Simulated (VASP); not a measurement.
OSZICAR of a VASP run on TiB$_{2}$ (AlB2 type):

**OSZICAR**
```
       N       E                     dE             d eps       ncg     rms          rms(c)
DAV:   1     0.129640173365E+03    0.12964E+03   -0.93094E+03  1820   0.159E+03
DAV:   2    -0.195177841009E+02   -0.14916E+03   -0.14546E+03  1870   0.398E+02
DAV:   3    -0.291494736507E+02   -0.96317E+01   -0.94954E+01  2683   0.944E+01
DAV:   4    -0.294741575998E+02   -0.32468E+00   -0.32432E+00  2364   0.157E+01
DAV:   5    -0.294823649492E+02   -0.82073E-02   -0.82064E-02  2683   0.221E+00    0.166E+01
DAV:   6    -0.243066897933E+02    0.51757E+01   -0.26807E+01  2445   0.596E+01    0.385E+00
DAV:   7    -0.243329209885E+02   -0.26231E-01   -0.18219E+00  2024   0.160E+01    0.332E+00
DAV:   8    -0.243412275268E+02   -0.83065E-02   -0.17778E-01  2598   0.391E+00    0.797E-01
DAV:   9    -0.243338410636E+02    0.73865E-02   -0.80832E-02  2376   0.382E+00    0.323E-01
DAV:  10    -0.243327970895E+02    0.10440E-02   -0.56672E-03  2250   0.103E+00    0.586E-02
DAV:  11    -0.243328114551E+02   -0.14366E-04   -0.47061E-04  2594   0.279E-01    0.483E-02
DAV:  12    -0.243327969316E+02    0.14524E-04   -0.99674E-05  2362   0.136E-01    0.104E-02
DAV:  13    -0.243327965505E+02    0.38115E-06   -0.81470E-06  2218   0.352E-02
   1 F= -.24332797E+02 E0= -.24332517E+02  d E =-.243328E+02
       N       E                     dE             d eps       ncg     rms          rms(c)
DAV:   1    -0.243361720233E+02   -0.33751E-02   -0.73040E-02  2193   0.424E+00    0.557E-01
DAV:   2    -0.243331254248E+02    0.30466E-02   -0.20274E-02  2304   0.203E+00    0.118E-01
DAV:   3    -0.243327290581E+02    0.39637E-03   -0.16764E-03  2300   0.489E-01    0.460E-02
DAV:   4    -0.243327492537E+02   -0.20196E-04   -0.49089E-04  2310   0.169E-01    0.276E-02
DAV:   5    -0.243327968771E+02   -0.47623E-04   -0.75754E-05  2789   0.584E-02    0.108E-02
DAV:   6    -0.243328022984E+02   -0.54212E-05   -0.13567E-05  2408   0.238E-02    0.569E-03
DAV:   7    -0.243328032253E+02   -0.92695E-06   -0.22344E-06  1668   0.116E-02
   2 F= -.24332803E+02 E0= -.24332519E+02  d E =-.667485E-05
       N       E                     dE             d eps       ncg     rms          rms(c)
DAV:   1    -0.243337495860E+02   -0.94729E-03   -0.18932E-02  2168   0.215E+00    0.282E-01
DAV:   2    -0.243329624799E+02    0.78711E-03   -0.50514E-03  2326   0.102E+00    0.591E-02
DAV:   3    -0.243328661254E+02    0.96354E-04   -0.40642E-04  2279   0.241E-01    0.240E-02
DAV:   4    -0.243328712458E+02   -0.51204E-05   -0.12866E-04  2324   0.880E-02    0.143E-02
DAV:   5    -0.243328847804E+02   -0.13535E-04   -0.19273E-05  2711   0.317E-02    0.413E-03
DAV:   6    -0.243328863159E+02   -0.15355E-05   -0.38774E-06  1960   0.112E-02    0.276E-03
DAV:   7    -0.243328867307E+02   -0.41486E-06   -0.51530E-07   995   0.664E-03
   3 F= -.24332887E+02 E0= -.24332605E+02  d E =-.901803E-04
```

Q: Which electronic solver shows in the log?

A: It is blocked Davidson (ALGO = Normal, or the opening steps of other solvers). The INCAR had ALGO = Normal.

Q: Can the final energy be trusted as converged?

A: Self-consistency was reached. It stopped with EDIFF = 1E-6, NELM = 100, NSW = 60 and EDIFFG = -0.02 after 3 ionic steps (PW91 GGA, plane waves, VASP's PBE PAW potentials (set 64)).

The compound is TiB2 in the AlB2 type structure. This run relaxes it. Symmetry was kept, so distortions that lower it aren't found. The start is a generated cell with a = 3.03 Å and c = 3.23 Å.
